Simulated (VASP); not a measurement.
# A VASP study of AlCl2 (optPBE-vdW): structure first, properties next, part 2 of 4

Wanted: the relaxed cell of AlCl2 and its properties. The cell is generated by rule, not measured, and may not be a known phase.

VASP 6.6.1, plane waves and PAW; the level of theory is named at each step.

Still holding for the runs below: This run has no spin polarisation. Its electron count is odd, so without a moment it is a metal by construction. The k-mesh is coarse for a metal.

So far. Step 2 (Relaxing cell and atoms (optPBE-vdW)): It ends with a largest force of 0.009 eV/Å and a pressure of 0.03 GPa. The relaxed cell has a = 5.140, c = 7.640 Å (conventional setting).

## Step 3: Second relaxation

Level of this step: optPBE-vdW; plane waves and PAW (Al, Cl); invented cell (VASP).

A relaxation keeps the plane waves of the cell it began with, so it is repeated from the new cell, on a basis made for it. The mesh changes with the cell too.

Contents of INCAR:

```
SYSTEM = AlCl2
PREC = Accurate
ENCUT = 400
EDIFF = 1E-06
NELM = 100
ISMEAR = 0
SIGMA = 0.05
LREAL = .FALSE.
ALGO = Normal
GGA = OR
AGGAC = 0
LUSE_VDW = .TRUE.
LASPH = .TRUE.
LORBIT = 11
LWAVE = .FALSE.
LCHARG = .FALSE.
IBRION = 2
NSW = 60
ISIF = 3
EDIFFG = -0.01
```

Contents of POSCAR:

```
AlCl2
1.0
   -2.5702454298      2.5702454298      3.8201283938
    2.5702454298     -2.5702454298      3.8201283938
    2.5702454298      2.5702454298     -3.8201283938
Al Cl
1 2
Direct
    0.5000000000      0.5000000000      0.0000000000
    0.7909601676      0.7909601676      0.0000000000
    0.2090398324      0.2090398324      0.0000000000
```

Contents of KPOINTS:

```
Automatic mesh
0
Gamma
6 6 6
0 0 0
```

The projector-augmented-wave data sets are Al and Cl (PBE family, release 64).

Started as:

```bash
> mpirun -np 1 vasp_std
```

Output:

```text
[banner, memory and clock lines left out]
running    1 mpi-ranks, on    1 nodes
 distrk:  each k-point on    1 cores,    1 groups
 distr:  one band on    1 cores,    1 groups

 POSCAR found type information on POSCAR AlCl
 POSCAR found :  2 types and       3 ions
 [... a notice as in an earlier step ...]

 [... a notice as in an earlier step ...]

 LDA part: xc-table for (Slater+PW92), standard interpolation
 POSCAR, INCAR and KPOINTS ok, starting setup
 FFT: planning ... GRIDC
 FFT: planning ... GRID_SOFT
 FFT: planning ... GRID
 WAVECAR not read
 entering main loop
       N       E                     dE             d eps       ncg     rms          rms(c)
DAV:   1     0.930971796979E+02    0.93097E+02   -0.57615E+03   720   0.896E+02
DAV:   2     0.365225326648E+01   -0.89445E+02   -0.83978E+02  1092   0.179E+02
DAV:   3    -0.467923717171E+01   -0.83315E+01   -0.82729E+01   800   0.631E+01
DAV:   4    -0.479966786571E+01   -0.12043E+00   -0.12019E+00   916   0.935E+00
DAV:   5    -0.480239626395E+01   -0.27284E-02   -0.27282E-02   916   0.139E+00    0.853E+00
DAV:   6    -0.412851022425E+01    0.67389E+00   -0.11247E+00   804   0.665E+00    0.519E+00
DAV:   7    -0.404779103459E+01    0.80719E-01   -0.27464E-01   828   0.329E+00    0.187E+00
DAV:   8    -0.404402886563E+01    0.37622E-02   -0.29878E-02   840   0.126E+00    0.230E-01
DAV:   9    -0.404416858027E+01   -0.13971E-03   -0.39366E-03   836   0.438E-01    0.112E-01
DAV:  10    -0.404442916959E+01   -0.26059E-03   -0.73197E-04   784   0.207E-01    0.570E-02
DAV:  11    -0.404451172760E+01   -0.82558E-04   -0.85894E-05   832   0.686E-02    0.218E-02
DAV:  12    -0.404453896346E+01   -0.27236E-04   -0.36770E-05   760   0.495E-02    0.663E-03
DAV:  13    -0.404454116739E+01   -0.22039E-05   -0.48506E-06   888   0.186E-02    0.343E-03
DAV:  14    -0.404454185405E+01   -0.68666E-06   -0.11046E-06   524   0.824E-03
   1 F= -.40445419E+01 E0= -.40426106E+01  d E =-.404454E+01
 curvature:   0.00 expect dE= 0.000E+00 dE for cont linesearch  0.000E+00
 trial: gam= 0.00000 g(F)=  0.268E-04 g(S)=  0.133E-03 ort = 0.000E+00 (trialstep = 0.100E+01)
 search vector abs. value=  0.159E-03
 bond charge predicted
       N       E                     dE             d eps       ncg     rms          rms(c)
DAV:   1    -0.404499765205E+01   -0.45648E-03   -0.13222E-02   728   0.814E-01    0.933E-02
DAV:   2    -0.404475299940E+01    0.24465E-03   -0.53909E-04   816   0.182E-01    0.356E-02
DAV:   3    -0.404469442914E+01    0.58570E-04   -0.15741E-04   840   0.798E-02    0.189E-02
DAV:   4    -0.404468686542E+01    0.75637E-05   -0.12134E-05   856   0.253E-02    0.493E-03
DAV:   5    -0.404468610611E+01    0.75931E-06   -0.14972E-06   500   0.890E-03
   2 F= -.40446861E+01 E0= -.40427882E+01  d E =-.144252E-03
[...]
3 F= -.40449472E+01 E0= -.40431630E+01  d E =-.405367E-03
 curvature:  -2.54 expect dE=-0.513E-03 dE for cont linesearch -0.251E-04
 trial: gam= 1.01534 g(F)=  0.671E-04 g(S)=  0.134E-03 ort = 0.396E-04 (trialstep = 0.571E+00)
 search vector abs. value=  0.446E-03
 bond charge predicted
       N       E                     dE             d eps       ncg     rms          rms(c)
DAV:   1    -0.404545143317E+01   -0.50413E-03   -0.13294E-02   720   0.833E-01    0.126E-01
DAV:   2    -0.404508253304E+01    0.36890E-03   -0.11392E-03   796   0.252E-01    0.327E-02
DAV:   3    -0.404505339649E+01    0.29137E-04   -0.14359E-04   752   0.751E-02    0.262E-02
DAV:   4    -0.404504905847E+01    0.43380E-05   -0.27816E-06   812   0.141E-02    0.151E-02
DAV:   5    -0.404504596615E+01    0.30923E-05   -0.34271E-06   772   0.124E-02    0.252E-03
DAV:   6    -0.404504582479E+01    0.14136E-06   -0.12808E-07   384   0.327E-03
   4 F= -.40450458E+01 E0= -.40432996E+01  d E =-.986038E-04
 trial-energy change:   -0.000099  1 .order   -0.000096   -0.000138   -0.000055
 step:   0.9471(harm=  0.9471)  dis= 0.00198  next Energy=    -4.045062 (dE=-0.114E-03)
 reached required accuracy - stopping structural energy minimisation
```

It took 3.8 min on 1 MPI rank of Intel Xeon Platinum 8375C at 2.90GHz (Ice Lake), shared host; peak memory 0.46 GiB.

OUTCAR, selected parts (step 3):

```text
  LATTYP: Found a body centered tetragonal cell.
 ALAT       =     5.1404908596
 C/A-ratio  =     1.4862893440

The static configuration has the point symmetry D_4h.

 Found     30 irreducible k-points:

   k-points           NKPTS =     30   k-points in BZ     NKDIM =     30   number of bands    NBANDS=     12

   dimension x,y,z NGX =    36 NGY =   36 NGZ =   36
   dimension x,y,z NGXF=    72 NGYF=   72 NGZF=   72

   ENCUT  =  400.0 eV  29.40 Ry    5.42 a.u.   8.60  8.60  8.60*2*pi/ulx,y,z

   NELECT =      17.0000    total number of electrons

 E-fermi :   1.4185

 k-point     1 :       0.0000    0.0000    0.0000
  band No.  band energies     occupation
    ...
      5      -2.6527      2.00000
      6      -2.6527      2.00000
      7      -1.8674      2.00000
      8      -1.8674      2.00000
      9      -0.0518      2.00000
     10       3.1029      0.00000
     11       3.1029      0.00000
     12       6.4893      0.00000

 k-point     2 :       0.1667    0.0000   -0.0000
  band No.  band energies     occupation
    ...
      5      -2.6486      2.00000
      6      -2.6296      2.00000
      7      -2.0155      2.00000
      8      -1.9491      2.00000
      9       0.4098      2.00000
     10       3.0642      0.00000
     11       3.2756      0.00000
     12       6.8255      0.00000

Total vdW correction in eV:      3.7453819

  Total        0.0199559      0.0199559      0.0020436      0.0000000     -0.0000000      0.0000000
  in kB        0.3145582      0.3145582      0.0322133      0.0000000     -0.0000000      0.0000000
  external PRESSURE =       0.2204432 kB  Pullay stress =       0.0000000 kB

  energy-cutoff  :      400.00
  volume of cell :      101.64
      direct lattice vectors                 reciprocal lattice vectors
    -2.581853783  2.581853783  3.812050909     0.000000000  0.193659301  0.131162991
     2.581853783 -2.581853783  3.812050909     0.193659301  0.000000000  0.131162991
     2.581853783  2.581853783 -3.812050909     0.193659301  0.193659301  0.000000000

 POSITION                                       TOTAL-FORCE (eV/Angst)
 -----------------------------------------------------------------------------------
      2.58185      2.58185      0.00000        -0.000000     -0.000000      0.000000
      2.58185      2.58185      2.22271         0.000000      0.000000      0.009481
      0.00000      0.00000      1.58934        -0.000000     -0.000000     -0.009481
 -----------------------------------------------------------------------------------
    total drift:                                0.000000      0.000000     -0.000000

  FREE ENERGIE OF THE ION-ELECTRON SYSTEM (eV)
  ---------------------------------------------------
  free  energy   TOTEN  =        -4.0450458248 eV

  energy  without entropy=       -4.0415534120  energy(sigma->0) =       -4.04329962

Total vdW correction in eV:      3.7453758

 total charge
# of ion       s       p       d       tot
------------------------------------------
    1        0.508   0.189   0.000   0.697
    2        1.630   3.495   0.000   5.126
    3        1.630   3.495   0.000   5.126
--------------------------------------------------
tot          3.768   7.180   0.000  10.948

[... 2 parts as in an earlier step ...]

[... 7 further parts left out ...]
```

CONTCAR:

```
AlCl2
   1.00000000000000
    -2.5818537831830568    2.5818537831830568    3.8120509093468726
     2.5818537831830568   -2.5818537831830568    3.8120509093468726
     2.5818537831830568    2.5818537831830568   -3.8120509093468726
  Al              Cl
     1     2
Direct
     0.5000000000000000    0.5000000000000000    1.0000000000000000
     0.7915376365824087    0.7915376365824087    1.0000000000000000
     0.2084623634175911    0.2084623634175911    0.0000000000000000
```

The steps of the relaxation:

```tsv
step	energy less that of the first step (eV)	largest force (eV/Å)	pressure (GPa)	volume (Å³)
1	0.0000	0.0167	0.04	100.95
2	-0.0001	0.0195	0.05	101.07
3	-0.0004	0.0264	0.07	101.44
4	-0.0005	0.0095	0.02	101.64
```

```tsv
conventional cell, symmetrised	before	after	change
a (Å)	5.140	5.164	+0.5 %
b (Å)	5.140	5.164	+0.5 %
c (Å)	7.640	7.624	-0.2 %
volume (Å³/atom)	33.65	33.88	+0.7 %
```

The relaxed structure:

```
Al Cl
1.0
    -2.58185    2.58185    3.81205
     2.58185   -2.58185    3.81205
     2.58185    2.58185   -3.81205
Al Cl
1 2
Cartesian
  0.0000 0.0000 3.8121
  0.0000 0.0000 6.0348
  0.0000 0.0000 1.5893
```

Numbers from this step:

```yaml
irreducible_k_points: 30
free_energy_toten: -4.045 eV
energy_at_zero_smearing: -4.043 eV
fermi_energy: 1.419 eV
pressure: 0.02204 GPa
scf_cycles_over_all_ionic_steps: 31
```

It ends with a largest force of 0.009 eV/Å and a pressure of 0.02 GPa.

## Step 4: Single point with fields (optPBE-vdW)

The relaxed cell gets a fresh self-consistent run, on a basis set for its own volume, to fix the density and to check the remaining stress.

Changes to INCAR since step 3:

```diff
@@ -15,6 +15,5 @@
 LWAVE = .FALSE.
-LCHARG = .FALSE.
-IBRION = 2
-NSW = 60
-ISIF = 3
-EDIFFG = -0.01
+LCHARG = .TRUE.
+ISIF = 2
+LELF = .TRUE.
+LVHAR = .TRUE.
```

Contents of POSCAR:

```
AlCl2
1.0
   -2.5818537832      2.5818537832      3.8120509093
    2.5818537832     -2.5818537832      3.8120509093
    2.5818537832      2.5818537832     -3.8120509093
Al Cl
1 2
Direct
    0.5000000000      0.5000000000      0.0000000000
    0.7915376366      0.7915376366      0.0000000000
    0.2084623634      0.2084623634      0.0000000000
```

KPOINTS is that of step 3.

Started as:

```bash
> mpirun -np 1 vasp_std
```

Output:

```text
[... set-up lines as in an earlier step ...]
 entering main loop
       N       E                     dE             d eps       ncg     rms          rms(c)
DAV:   1     0.877170993670E+02    0.87717E+02   -0.57391E+03   720   0.897E+02
DAV:   2     0.311947307716E+01   -0.84598E+02   -0.78214E+02  1032   0.173E+02
DAV:   3    -0.469122801960E+01   -0.78107E+01   -0.77447E+01   820   0.617E+01
DAV:   4    -0.479810098637E+01   -0.10687E+00   -0.10680E+00   904   0.884E+00
DAV:   5    -0.480063554799E+01   -0.25346E-02   -0.25342E-02   912   0.135E+00    0.853E+00
DAV:   6    -0.412856244108E+01    0.67207E+00   -0.11270E+00   808   0.664E+00    0.521E+00
DAV:   7    -0.404869224502E+01    0.79870E-01   -0.27266E-01   836   0.327E+00    0.186E+00
DAV:   8    -0.404493751614E+01    0.37547E-02   -0.28890E-02   852   0.124E+00    0.238E-01
DAV:   9    -0.404510056097E+01   -0.16304E-03   -0.37388E-03   820   0.429E-01    0.114E-01
DAV:  10    -0.404537309655E+01   -0.27254E-03   -0.71717E-04   792   0.205E-01    0.524E-02
DAV:  11    -0.404545319807E+01   -0.80102E-04   -0.95206E-05   828   0.716E-02    0.225E-02
DAV:  12    -0.404547744299E+01   -0.24245E-04   -0.31879E-05   760   0.463E-02    0.660E-03
DAV:  13    -0.404548005831E+01   -0.26153E-05   -0.51066E-06   856   0.190E-02    0.368E-03
DAV:  14    -0.404548070947E+01   -0.65117E-06   -0.99975E-07   536   0.783E-03
   1 F= -.40454807E+01 E0= -.40437346E+01  d E =-.349220E-02
```

Run time: 79 s. Hardware: 1 MPI rank; peak memory 0.47 GiB.

From OUTCAR (step 4):

```text
  LATTYP: Found a body centered tetragonal cell.
 ALAT       =     5.1637075664
 C/A-ratio  =     1.4764782321

The static configuration has the point symmetry D_4h.

 Found     30 irreducible k-points:

   ENCUT  =  400.0 eV  29.40 Ry    5.42 a.u.   8.61  8.61  8.61*2*pi/ulx,y,z

   NELECT =      17.0000    total number of electrons

 E-fermi :   1.4184

 k-point     1 :       0.0000    0.0000    0.0000
  band No.  band energies     occupation
    ...
      5      -2.6527      2.00000
      6      -2.6527      2.00000
      7      -1.8674      2.00000
      8      -1.8674      2.00000
      9      -0.0518      2.00000
     10       3.1030      0.00000
     11       3.1030      0.00000
     12       6.4894      0.00000

 k-point     2 :       0.1667   -0.0000    0.0000
  band No.  band energies     occupation
    ...
      5      -2.6487      2.00000
      6      -2.6297      2.00000
      7      -2.0156      2.00000
      8      -1.9491      2.00000
      9       0.4098      2.00000
     10       3.0642      0.00000
     11       3.2757      0.00000
     12       6.8255      0.00000

Total vdW correction in eV:      3.7453906

  Total        0.0199586      0.0199586      0.0027754      0.0000000     -0.0000000      0.0000000
  in kB        0.3145999      0.3145999      0.0437475      0.0000000     -0.0000000      0.0000000
  external PRESSURE =       0.2243158 kB  Pullay stress =       0.0000000 kB

 POSITION                                       TOTAL-FORCE (eV/Angst)
 -----------------------------------------------------------------------------------
      0.00000      0.00000      3.81205        -0.000000     -0.000000      0.000000
      0.00000      0.00000      6.03476        -0.000000     -0.000000      0.009456
      0.00000      0.00000      1.58934         0.000000      0.000000     -0.009456
 -----------------------------------------------------------------------------------
    total drift:                                0.000000     -0.000000      0.000000

  FREE ENERGIE OF THE ION-ELECTRON SYSTEM (eV)
  ---------------------------------------------------
  free  energy   TOTEN  =        -4.0454807095 eV

  energy  without entropy=       -4.0419885100  energy(sigma->0) =       -4.04373461

Total vdW correction in eV:      3.7453869

 total charge
# of ion       s       p       d       tot
------------------------------------------
    1        0.508   0.189   0.000   0.697
    2        1.630   3.496   0.000   5.126
    3        1.630   3.496   0.000   5.126
--------------------------------------------------
tot          3.769   7.180   0.000  10.949

[... 4 parts as in an earlier step ...]

[... 7 further parts left out ...]
```

Numbers from this step:

- SCF cycles: 14
- energy at zero smearing: -4.044 eV
- Fermi energy: 1.418 eV
- pressure: 0.02243 GPa

Valence electrons inside each PAW sphere by angular momentum. Sphere charges, by row:

```tsv
atom	s (e)	p (e)	d (e)	tot (e)
Al1	0.508	0.189	0	0.697
Cl2	1.63	3.496	0	5.126
Cl3	1.63	3.496	0	5.126
```

ELF in the ac plane of the conventional cell at fractional y = 0.500, with atoms of Al and Cl within 0.2 Å of it. It is the smooth field of the valence electrons, not physical close to the nuclei.

Ten even steps from '_' (0.00) to '@' (0.88), each cell a mean:
```
____--**%%**--::==####==..__
____..--++********++==::____
______::==**%%%%##++--..____
______--**%%@@@@@@##==..____
____..++%%@@%%##@@@@##--____
____::##@@@@**==%%@@%%==____
____::**@@@@%%##@@@@%%==____
____..==%%@@@@@@@@%%**::____
______..--++******==::______
__________........__________
________..::------::..______
______::**##%%%%%%##==..____
____..++%%@@@@@@@@@@##--____
____::##@@@@##**@@@@%%==____
____::**@@@@##++%%@@%%==____
____..==%%@@@@%%@@%%**::____
______::++##%%@@%%**--..____
______::==**##%%##++--..____
____::++****====++**++--____
____--##%%**::..==%%%%++..__
```
Columns run along a (5.2 Å), rows up along c (7.6 Å), edges of the conventional cell, whose origin can differ from the input's. Atoms in or near the plane, at fractional coordinates: Al at (0.50, 0.00), Cl at (0.50, 0.29), Cl at (0.50, 0.71).

Valence density in the ac plane of the conventional cell at fractional y = 0.500, with atoms of Al and Cl within 0.2 Å of it. It is the smooth field of the valence electrons, not physical close to the nuclei.

Values in e/Å³, 20 rows by 14 columns, each cell a mean:
```
0.0 0.0 0.0 0.1 0.1 0.1 0.1 0.1 0.1 0.1 0.1 0.0 0.0 0.0
0.0 0.0 0.0 0.1 0.1 0.2 0.2 0.2 0.2 0.2 0.1 0.0 0.0 0.0
0.0 0.0 0.0 0.1 0.1 0.3 0.5 0.5 0.4 0.2 0.1 0.0 0.0 0.0
0.0 0.0 0.0 0.1 0.2 0.6 1.1 1.2 0.8 0.4 0.1 0.0 0.0 0.0
0.0 0.0 0.0 0.1 0.4 1.2 1.6 1.5 1.5 0.7 0.2 0.1 0.0 0.0
0.0 0.0 0.0 0.1 0.6 1.5 1.1 0.6 1.6 1.0 0.3 0.1 0.0 0.0
0.0 0.0 0.0 0.1 0.5 1.3 1.5 1.3 1.5 0.8 0.2 0.1 0.0 0.0
0.0 0.0 0.0 0.1 0.2 0.6 1.1 1.2 0.8 0.4 0.1 0.0 0.0 0.0
0.0 0.0 0.0 0.0 0.1 0.2 0.3 0.4 0.2 0.1 0.0 0.0 0.0 0.0
0.0 0.0 0.0 0.0 0.0 0.1 0.1 0.1 0.1 0.0 0.0 0.0 0.0 0.0
0.0 0.0 0.0 0.0 0.0 0.1 0.2 0.2 0.1 0.1 0.0 0.0 0.0 0.0
0.0 0.0 0.0 0.0 0.1 0.3 0.6 0.6 0.4 0.2 0.1 0.0 0.0 0.0
0.0 0.0 0.0 0.1 0.3 0.9 1.4 1.5 1.2 0.5 0.2 0.0 0.0 0.0
0.0 0.0 0.0 0.1 0.5 1.4 1.3 0.8 1.6 0.9 0.2 0.1 0.0 0.0
0.0 0.0 0.0 0.1 0.5 1.4 1.3 0.9 1.6 0.9 0.2 0.1 0.0 0.0
0.0 0.0 0.0 0.1 0.3 0.9 1.5 1.6 1.2 0.5 0.2 0.0 0.0 0.0
0.0 0.0 0.0 0.1 0.2 0.4 0.7 0.8 0.6 0.3 0.1 0.0 0.0 0.0
0.0 0.0 0.0 0.1 0.1 0.2 0.3 0.4 0.3 0.2 0.1 0.0 0.0 0.0
0.0 0.0 0.0 0.1 0.1 0.2 0.2 0.1 0.2 0.1 0.1 0.0 0.0 0.0
0.0 0.0 0.0 0.1 0.1 0.1 0.0 0.0 0.1 0.1 0.1 0.0 0.0 0.0
```
Columns run along a (5.2 Å), rows up along c (7.6 Å), edges of the conventional cell, whose origin can differ from the input's. Atoms in or near the plane, at fractional coordinates: Al at (0.50, 0.00), Cl at (0.50, 0.29), Cl at (0.50, 0.71).

Electrostatic potential energy in the ac plane of the conventional cell at fractional y = 0.500, with atoms of Al and Cl within 0.2 Å of it. With pseudopotentials it is smooth inside the atoms' cores, unlike the true potential.

Ten even steps from '0' (-86 eV) to '9' (5 eV), each cell a mean:
```
99998510379999
99999865789999
99999988899999
99999877899999
99999621489999
99999400179999
99999510389999
99999866799999
99999999999999
99999999999999
99999999999999
99999988999999
99999743699999
99999400279999
99999500289999
99999743699999
99999988899999
99999887899999
99998743589999
99998500279999
```
Columns run along a (5.2 Å; values clipped at the 3rd and 97th percentile), rows up along c (7.6 Å), edges of the conventional cell, whose origin can differ from the input's. Atoms in or near the plane, at fractional coordinates: Al at (0.50, 0.00), Cl at (0.50, 0.29), Cl at (0.50, 0.71).

In this run the pressure is 0.02 GPa, small enough to go on.

[end of part 2 of 4]

[Lines on the potential files, build, host, timing and source positions are cut from VASP's logs without a mark.]

[Logs are printed without paths, hosts, clocks, repeated set-up lines and the standing remarks that a program may print on its own settings, such as how far it seeks lower states.]

[Hosts, paths, dates, database ids (printed as entryN), source tags and the programs' standing remarks are cut or masked in the printed files.]

[A measured line is paired with the nearest computed mode of its activity, which favours agreement.]

[In band tables of VASP the shares of atoms and orbitals are scaled to a sum of 1 inside the atoms' spheres.]
